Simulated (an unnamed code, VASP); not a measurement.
# Al22Ga16O57 (amorphous 42Ga2O3-58Al2O3 (mol %)) in two plane-wave programs, part 2 of 2

Wanted: the spread between two codes on one cell, functional and k mesh. Of the first pair: The cell is taken from a series of runs on this material, whose earlier steps may have relaxed, scaled, displaced or heated it; both programs get it as it stands.

VASP 6.6.1 and the unnamed code.

So far. Step 3 (VASP: single point, PBE, pair 1): The run ends at a pressure of 7.97 GPa, with forces up to 2.4 eV/Å.

## 6. VASP: single point, PBE, start cell, pair 2

Level of this step: PBE; plane waves and PAW (Ga_d, Al, O) (VASP).

The same cell, functional and mesh now go to VASP, with its own data sets.

Contents of INCAR:

```
SYSTEM = Al22Ga16O57
PREC = Accurate
ENCUT = 520
EDIFF = 1E-06
NELM = 120
ISMEAR = 0
SIGMA = 0.01
LREAL = Auto
ALGO = Normal
GGA = PE
NBANDS = 376
LORBIT = 11
LWAVE = .FALSE.
LCHARG = .FALSE.
ISIF = 2
LASPH = .TRUE.
GGA_COMPAT = .FALSE.
EFERMI = MIDGAP
NCORE = 2
```

Contents of POSCAR:

```
Al22Ga16O57
1.0
   10.0990900000     -0.0782900000      0.0973300000
   -0.0775100000     10.1615600000      0.1714000000
    0.0963600000      0.1714000000      9.9548300000
Ga Al O
16 22 57
Direct
    0.8071261382      0.4439681388      0.6784190462
    0.6224613978      0.5688164449      0.8405488284
    0.0366259713      0.4338665867      0.9696971682
    0.5655033254      0.7286376151      0.5739697287
    0.3415215506      0.5607060803      0.0571134500
    0.3351981718      0.5313840677      0.4845482979
    0.1280930449      0.7802644012      0.4073796725
    0.0254401517      0.2487651421      0.7114923675
    0.5311478249      0.3219765216      0.0606757329
    0.5206624723      0.1330191906      0.3942834214
    0.6384916145      0.8800971556      0.8741391826
    0.9420505899      0.3508459421      0.4207179049
    0.6286643457      0.6307735820      0.1375410235
    0.8575548915      0.6528725865      0.3858460487
    0.7898460273      0.1802885594      0.8898718338
    0.5740553793      0.0285432675      0.0962582861
    0.0701509187      0.5745596316      0.6556006170
    0.1006410631      0.1455345528      0.9931219301
    0.8456825556      0.7973155167      0.6431681744
    0.6250651198      0.4359420356      0.4182333548
    0.2031821679      0.0414980383      0.2580065672
    0.3293764336      0.6572574942      0.7860292800
    0.0044075325      0.9255221167      0.9124652580
    0.0354400826      0.0513607180      0.5144083214
    0.8936154682      0.6668026308      0.9078542211
    0.9250285803      0.1309106270      0.2127438527
    0.1070409971      0.5162337017      0.2604463605
    0.3316766172      0.9219587524      0.5783417883
    0.3235275090      0.3302621653      0.8433498244
    0.4093161225      0.8027459473      0.2864308689
[... 59 atom lines left out ...]
    0.3065628466      0.7223677193      0.9545967546
    0.5791365871      0.2796430782      0.4931778657
    0.0011030790      0.0128092233      0.0929093853
    0.2445738759      0.6005798987      0.6348833913
    0.5343906511      0.1709968710      0.1991976653
    0.6740429478      0.8632134548      0.6941394894
```

Contents of KPOINTS:

```
Automatic mesh
0
Gamma
1 1 1
0 0 0
```

The projector-augmented-wave data sets are Ga_d, Al and O (PBE family, release 64).

Run with:

```
$ mpirun -np 8 vasp_gam
```

Numbers of over 12 decimals in the logs are rounded to 6 here.

What it wrote:

```text
[... set-up lines as in an earlier step ...]
 entering main loop
       N       E                     dE             d eps       ncg     rms          rms(c)
DAV:   1     0.160237985892E+05    0.16024E+05   -0.23162E+05   752   0.268E+03
DAV:   2     0.364922614523E+04   -0.12375E+05   -0.11611E+05   752   0.836E+02
DAV:   3    -0.224084976730E+03   -0.38733E+04   -0.36245E+04  1016   0.347E+02
DAV:   4    -0.709118346563E+03   -0.48503E+03   -0.47801E+03  1040   0.132E+02
[...]
DAV:  19    -0.637831582695E+03   -0.59350E-06   -0.13986E-05   816   0.200E-02    0.280E-03
DAV:  20    -0.637831583505E+03   -0.81040E-06   -0.11556E-05   736   0.101E-02    0.261E-03
DAV:  21    -0.637831583507E+03   -0.20518E-08   -0.12562E-06   528   0.735E-03
   1 F= -.63783158E+03 E0= -.63783158E+03  d E =0.000000E+00
```

From OUTCAR (step 6):

```text
  Total       23.1109088      8.0402957      8.2217842     -0.1832553     -0.0065865     -0.5112567
  in kB       36.2614024     12.6153584     12.9001169     -0.2875306     -0.0103344     -0.8021702
  external PRESSURE =      20.5922926 kB  Pullay stress =       0.0000000 kB

 POSITION                                       TOTAL-FORCE (eV/Angst)
 -----------------------------------------------------------------------------------
      8.18220      4.56450      6.90820         0.152188      0.016153     -0.097326
      6.32320      5.87540      8.52560        -0.055709     -0.069605      0.090066
      0.42970      4.57210      9.73110         0.081219     -0.064078     -0.110747
      5.70990      7.45820      5.89370        -0.072203     -0.017059      0.093299
      3.41110      5.68070      0.69790         0.095559      0.064190     -0.057047
      3.39070      5.45650      4.94730        -0.095915     -0.094293      0.010795
      1.27240      7.98850      4.20160         0.132294      0.036564      0.142671
[...]
5.56140      2.75760      7.12980         0.042777     -0.055948     -0.036195
      2.74390      2.98660      2.63780         0.113555     -0.101776     -0.005216
      8.14530      3.86250      1.57290         0.057059     -0.016779      0.053725
      3.12640      2.28080      5.42140         0.093379      0.098026     -0.033041
      7.01330      9.08260      3.61790        -0.004694     -0.008376      0.142514
      1.65570      9.40340      5.33490        -0.118600      0.033327     -0.048893
[...]
-----------------------------------------------------------------------------------
    total drift:                                0.003433      0.023041     -0.032562

  FREE ENERGIE OF THE ION-ELECTRON SYSTEM (eV)
  ---------------------------------------------------
  free  energy   TOTEN  =      -637.8315835074 eV

  energy  without entropy=     -637.8315835074  energy(sigma->0) =     -637.83158351

[... 1 part as in an earlier step ...]

[... 2 further parts left out ...]
[key lines of the parts left out:]
E-fermi :   5.3822
```

The run ends at a pressure of 2.06 GPa, with forces up to 0.26 eV/Å.

## 7. Side by side

Forces on 10 of the 95 atoms, those with the largest forces and the largest differences (eV/Å; atoms numbered as in POSCAR):

| atom | unnamed code x, y, z | VASP x, y, z |
| --- | --- | --- |
| Ga7 | 0.165, 0.032, 0.150 | 0.132, 0.037, 0.143 |
| Al20 | -0.122, -0.097, -0.107 | -0.129, -0.094, -0.117 |
| Al22 | -0.193, 0.027, 0.118 | -0.183, 0.021, 0.105 |
| Al27 | 0.224, -0.002, -0.091 | 0.235, 0.024, -0.097 |
| Al31 | -0.011, -0.183, -0.087 | -0.007, -0.172, -0.084 |
| O52 | 0.181, 0.029, -0.033 | 0.223, 0.026, -0.025 |
| O62 | -0.253, 0.043, 0.007 | -0.258, 0.050, -0.020 |
| O73 | 0.020, -0.008, -0.070 | 0.064, 0.058, -0.077 |
| O75 | -0.096, 0.027, 0.033 | -0.146, 0.051, 0.045 |
| O81 | -0.010, 0.040, 0.050 | -0.075, 0.036, 0.039 |

The forces differ by 19 meV/Å r.m.s., which is 26.9 % of the r.m.s. force of 0.071 eV/Å (both taken over all components).

## 8. The unnamed code: relaxation, PBE

The two programs are compared at the cell with which this relaxation starts, whose forces are those of its first step. The cell compared in this pair holds 1041.76 Å³, against 1021.13 Å³ for the pair before.

The structure compared here is the start of the unnamed-code relaxation; VASP solves that cell, so the two are compared at the walk's first step.

Contents of input.yaml:

```yaml
crystal:
  lattice:
    - [10.30311, -0.07829, 0.09733]
    - [-0.07907, 10.16156, 0.1714]
    - [0.0983, 0.1714, 9.95483]
  atoms:
    - { symbol: Ga, position: [0.80713, 0.44397, 0.67842] }
    - { symbol: Ga, position: [0.62246, 0.56882, 0.84055] }
    - { symbol: Ga, position: [0.03663, 0.43387, 0.9697] }
    - { symbol: Ga, position: [0.5655, 0.72864, 0.57397] }
    - { symbol: Ga, position: [0.34152, 0.56071, 0.05711] }
    - { symbol: Ga, position: [0.3352, 0.53138, 0.48455] }
    - { symbol: Ga, position: [0.12809, 0.78026, 0.40738] }
    - { symbol: Ga, position: [0.02544, 0.24877, 0.71149] }
    - { symbol: Ga, position: [0.53115, 0.32198, 0.06068] }
    - { symbol: Ga, position: [0.52066, 0.13302, 0.39428] }
    - { symbol: Ga, position: [0.63849, 0.8801, 0.87414] }
    - { symbol: Ga, position: [0.94205, 0.35085, 0.42072] }
    - { symbol: Ga, position: [0.62866, 0.63077, 0.13754] }
    - { symbol: Ga, position: [0.85755, 0.65287, 0.38585] }
    - { symbol: Ga, position: [0.78985, 0.18029, 0.88987] }
    - { symbol: Ga, position: [0.57406, 0.02854, 0.09626] }
    - { symbol: Al, position: [0.07015, 0.57456, 0.6556] }
    - { symbol: Al, position: [0.10064, 0.14553, 0.99312] }
    - { symbol: Al, position: [0.84568, 0.79732, 0.64317] }
    - { symbol: Al, position: [0.62507, 0.43594, 0.41823] }
    - { symbol: Al, position: [0.20318, 0.0415, 0.25801] }
    - { symbol: Al, position: [0.32938, 0.65726, 0.78603] }
    - { symbol: Al, position: [0.00441, 0.92552, 0.91247] }
    - { symbol: Al, position: [0.03544, 0.05136, 0.51441] }
    - { symbol: Al, position: [0.89362, 0.6668, 0.90785] }
    - { symbol: Al, position: [0.92503, 0.13091, 0.21274] }
    - { symbol: Al, position: [0.10704, 0.51623, 0.26045] }
    - { symbol: Al, position: [0.33168, 0.92196, 0.57834] }
    - { symbol: Al, position: [0.32353, 0.33026, 0.84335] }
    - { symbol: Al, position: [0.40932, 0.80275, 0.28643] }
[... 59 atom lines left out ...]
    - { symbol: O, position: [0.30656, 0.72237, 0.9546] }
    - { symbol: O, position: [0.57914, 0.27964, 0.49318] }
    - { symbol: O, position: [0.0011, 0.01281, 0.09291] }
    - { symbol: O, position: [0.24457, 0.60058, 0.63488] }
    - { symbol: O, position: [0.53439, 0.171, 0.1992] }
    - { symbol: O, position: [0.67404, 0.86321, 0.69414] }
kpoints:
  mp_grid: { grid: [1, 1, 1] }
hamiltonian:
  xc: pbe
scf:
  occupations: { method: fixed }
output:
  forces: true
  eigenvalues: true
  stress: true
relax:
  f_tol: 0.05
  max_steps: 70
```

Run with:

```
$ dft run input.yaml --threads 4 --pin off --max-ram 8192MiB --backend cpu --events-out ev --progress --plain --runs-dir out
```

What it wrote:

```text
[...]
Crystal: 95 atoms, lattice volume = 1041.763 Å³
Basis set: ecut = 420 eV, 20341 PW (Γ), exchange–correlation on 144×144×144 points (8 copies of the dense FFT grid, shifted against one another)
Bands: 403, of which v1, the nominal top of the filled ones, is band 308 counted from 1 (307 counted from 0)
Symmetry: 1 space group operations
[...]
k-points: 1
[...]
- { symbol: O, position: [0.929806, 0.818450, 0.795927] }
    - { symbol: O, position: [0.555611, 0.510088, 0.00892694] }
    - { symbol: O, position: [0.753448, 0.743394, 0.234076] }
    - { symbol: O, position: [0.730562, 0.762078, 0.482641] }
    - { symbol: O, position: [0.413445, 0.074806, 0.566429] }
    - { symbol: O, position: [0.326279, 0.365101, 0.427223] }
    - { symbol: O, position: [0.811426, 0.990530, 0.241038] }
[...]
- { symbol: O, position: [0.000720088, 0.011750, 0.092090] }
    - { symbol: O, position: [0.242704, 0.600896, 0.635015] }
    - { symbol: O, position: [0.534339, 0.171880, 0.199746] }
    - { symbol: O, position: [0.673576, 0.861180, 0.695878] }
```

It took 56 s on 4 threads of Intel Xeon Platinum 8375C at 2.90GHz (Ice Lake), shared host; peak memory 1.6 GiB.

## 9. VASP: single point, PBE, start cell, pair 3

The same cell, functional and mesh now go to VASP, with its own data sets.

INCAR is that of step 6.

Contents of POSCAR:

```
Al22Ga16O57
1.0
   10.3031100000     -0.0782900000      0.0973300000
   -0.0790700000     10.1615600000      0.1714000000
    0.0983000000      0.1714000000      9.9548300000
Ga Al O
16 22 57
Direct
    0.8071267772      0.4439681439      0.6784190399
    0.6224577201      0.5688164159      0.8405488649
    0.0366282223      0.4338666044      0.9696971459
    0.5654983926      0.7286375762      0.5739697776
    0.3415202570      0.5607060701      0.0571134628
    0.3351983470      0.5313840690      0.4845482962
    0.1280923996      0.7802643961      0.4073796789
    0.0254418484      0.2487651555      0.7114923507
    0.5311497462      0.3219765367      0.0606757139
    0.5206641266      0.1330192036      0.3942834050
    0.6384927854      0.8800971648      0.8741391709
    0.9420538870      0.3508459681      0.4207178723
    0.6286601791      0.6307735492      0.1375410648
    0.8575463093      0.6528725189      0.3858461338
    0.7898470478      0.1802885674      0.8898718237
    0.5740591659      0.0285432973      0.0962582485
    0.0701521086      0.5745596409      0.6556006052
    0.1006379167      0.1455345280      0.9931219612
    0.8456786640      0.7973154861      0.6431682129
    0.6250692854      0.4359420684      0.4182333135
    0.2031832336      0.0414980467      0.2580065567
    0.3293765350      0.6572574950      0.7860292790
    0.0044147554      0.9255221736      0.9124651864
    0.0354353925      0.0513606811      0.5144083678
    0.8936216370      0.6668026794      0.9078541599
    0.9250253931      0.1309106019      0.2127438843
    0.1070372650      0.5162336723      0.2604463975
    0.3316812388      0.9219587888      0.5783417425
    0.3235345981      0.3302622211      0.8433497541
    0.4093246584      0.8027460145      0.2864307843
[... 59 atom lines left out ...]
    0.3065560538      0.7223676658      0.9545968220
    0.5791389200      0.2796430965      0.4931778425
    0.0011045049      0.0128092346      0.0929093712
    0.2445745815      0.6005799043      0.6348833843
    0.5343861790      0.1709968358      0.1991977096
    0.6740411753      0.8632134409      0.6941395070
```

KPOINTS is that of step 6.

Run with:

```
$ mpirun -np 8 vasp_gam
```

What it wrote:

```text
[... set-up lines as in an earlier step ...]
 entering main loop
       N       E                     dE             d eps       ncg     rms          rms(c)
DAV:   1     0.158177106665E+05    0.15818E+05   -0.23220E+05   760   0.266E+03
DAV:   2     0.368337039011E+04   -0.12134E+05   -0.11394E+05   752   0.827E+02
DAV:   3    -0.234365901843E+03   -0.39177E+04   -0.36528E+04  1064   0.346E+02
DAV:   4    -0.711599634862E+03   -0.47723E+03   -0.47043E+03  1056   0.131E+02
[...]
DAV:  17    -0.637890425766E+03   -0.15754E-04   -0.20748E-04   888   0.448E-02    0.854E-03
DAV:  18    -0.637890425949E+03   -0.18261E-06   -0.22954E-05  1128   0.292E-02    0.542E-03
DAV:  19    -0.637890425614E+03    0.33453E-06   -0.61743E-06   760   0.180E-02
   1 F= -.63789043E+03 E0= -.63789043E+03  d E =0.000000E+00
```

From OUTCAR (step 9):

```text
  Total      -19.3727707     -4.4615551     -4.5021462     -0.0757804      0.2746522      0.2125122
  in kB      -29.7943017     -6.8616369     -6.9240639     -0.1165463      0.4224007      0.3268325
  external PRESSURE =     -14.5266675 kB  Pullay stress =       0.0000000 kB

 POSITION                                       TOTAL-FORCE (eV/Angst)
 -----------------------------------------------------------------------------------
      8.34750      4.56450      6.90820        -0.106133     -0.044376      0.072744
      6.45090      5.87540      8.52560        -0.007773      0.037829     -0.063733
      0.43840      4.57210      9.73110        -0.024412      0.035602      0.083754
      5.82520      7.45820      5.89370         0.026138      0.030369     -0.031606
      3.48000      5.68070      0.69790        -0.057161     -0.008081      0.083508
      3.45920      5.45650      4.94730         0.103096      0.063487     -0.000171
      1.29810      7.98850      4.20160        -0.162665     -0.019175     -0.127577
[...]
5.67380      2.75760      7.12980        -0.035742      0.032438      0.012877
      2.79930      2.98660      2.63780        -0.101881      0.082942      0.005400
      8.30990      3.86250      1.57290        -0.069073      0.030049     -0.043195
      3.18950      2.28080      5.42140        -0.111207     -0.066246      0.054056
      7.15500      9.08260      3.61790        -0.022875      0.031755     -0.116444
      1.68910      9.40340      5.33490         0.131016      0.042129      0.060496
[...]
-----------------------------------------------------------------------------------
    total drift:                                0.012895      0.028827     -0.042298

  FREE ENERGIE OF THE ION-ELECTRON SYSTEM (eV)
  ---------------------------------------------------
  free  energy   TOTEN  =      -637.8904256141 eV

  energy  without entropy=     -637.8904256141  energy(sigma->0) =     -637.89042561

[... 1 part as in an earlier step ...]

[... 2 further parts left out ...]
[key lines of the parts left out:]
E-fermi :   5.1035
```

The run ends at a pressure of -1.45 GPa, with forces up to 0.23 eV/Å.

## 10. Side by side

Forces on 10 of the 95 atoms, those with the largest forces and the largest differences (eV/Å; atoms numbered as in POSCAR):

| atom | unnamed code x, y, z | VASP x, y, z |
| --- | --- | --- |
| Ga7 | -0.140, -0.022, -0.128 | -0.163, -0.019, -0.128 |
| Al20 | 0.112, 0.116, 0.092 | 0.109, 0.116, 0.085 |
| Al22 | 0.167, -0.012, -0.090 | 0.180, -0.019, -0.104 |
| Al27 | -0.186, -0.004, 0.074 | -0.182, 0.026, 0.070 |
| Al31 | 0.009, 0.155, 0.067 | 0.010, 0.168, 0.071 |
| O57 | 0.013, -0.030, -0.029 | -0.018, -0.059, 0.010 |
| O62 | 0.217, -0.044, 0.011 | 0.222, -0.039, -0.020 |
| O73 | -0.006, -0.005, 0.060 | 0.035, 0.059, 0.055 |
| O81 | 0.006, -0.048, -0.056 | -0.061, -0.053, -0.069 |
| O88 | 0.155, -0.058, 0.033 | 0.177, -0.046, 0.022 |

The forces differ by 19 meV/Å r.m.s., which is 30.5 % of the r.m.s. force of 0.062 eV/Å (both taken over all components).

## 11. Summary of results

- r.m.s. force difference (single point, PBE, pair 1): 3.1 % of the r.m.s. force
- r.m.s. force difference (single point, PBE, start cell, pair 2): 19 meV/Å
- r.m.s. force difference (single point, PBE, start cell, pair 3): 19 meV/Å

What this shows: The r.m.s. force difference is 19 meV/Å (single point, PBE, start cell, pair 2), beyond the 12 meV/Å picked in this series as the mark of a large difference. What causes the difference of the single point, PBE, pair 1 pair stays open here. What causes the difference of the single point, PBE, start cell, pair 2 pair stays open here. What causes the difference of the single point, PBE, start cell, pair 3 pair stays open here. 4 further pairs of this series are not shown here. How closely two codes agree says nothing of how well the functional describes the real material.

[Lines on the potential files, build, host, timing and source positions are cut from VASP's logs without a mark.]

[Logs are printed without paths, hosts, clocks, repeated set-up lines and the standing remarks that a program may print on its own settings, such as how far it seeks lower states.]

[Hosts, paths, dates, database ids (printed as entryN), source tags and the programs' standing remarks are cut or masked in the printed files.]

[VASP runs that did not converge can be left out without a line of their own.]
